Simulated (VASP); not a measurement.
```xyz
1
Lattice="0.0000 2.0706 2.0706 2.0706 0.0000 2.0706 2.0706 2.0706 0.0000" Properties=species:S:1:pos:R:3 pbc="T T T"
Ag     0.0000     0.0000     0.0000
```

Level of theory: PBE GGA, VASP's PBE PAW potentials (set 64) (plane waves; VASP). Settings: 480 eV cut-off, 18×18×18 Γ-centred mesh, first-order Methfessel-Paxton smearing of 0.10 eV, potentials Ag.

Stress in GPa, positive for a compressed cell; the cube axes lie along x, y and z, and the ions stay on their sites.

| strain | σxx | σyy | σzz |
|---|---|---|---|
| none | 0.36 | 0.36 | 0.36 |
| εxx = +0.5 %, εyy = +0.5 % | -0.60 | -0.60 | -0.43 |
| εxx = -0.5 %, εyy = -0.5 % | 1.39 | 1.39 | 1.20 |
| εxx = +1.0 %, εyy = +1.0 % | -1.49 | -1.49 | -1.17 |
| εxx = -1.0 %, εyy = -1.0 % | 2.51 | 2.51 | 2.07 |
| εxx = +1.5 %, εyy = +1.5 % | -2.33 | -2.33 | -1.86 |
| εxx = -1.5 %, εyy = -1.5 % | 3.71 | 3.71 | 2.98 |
| εxx = +2.0 %, εyy = +2.0 % | -3.11 | -3.11 | -2.49 |
| εxx = -2.0 %, εyy = -2.0 % | 4.98 | 4.98 | 3.96 |

Task: Fit C11 and C12 to these rows, and predict the stress for εxx = +3.0 %, εyy = +3.0 %.

Result: Least squares on Δσ_i = −C11 ε_i − C12 (ε_j + ε_k) over all components shown gives C11 = 121 GPa and C12 = 81 GPa, and so σxx, σyy, σzz = -5.69, -5.69, -4.48 GPa. The run gave -4.50, -4.50, -3.67 GPa; the difference holds the non-linear terms and numerical noise.

Left out are shears, moved atoms, failed runs and, from the fit, strains over 2.5 %.

The compound is Ag in the fcc structure.
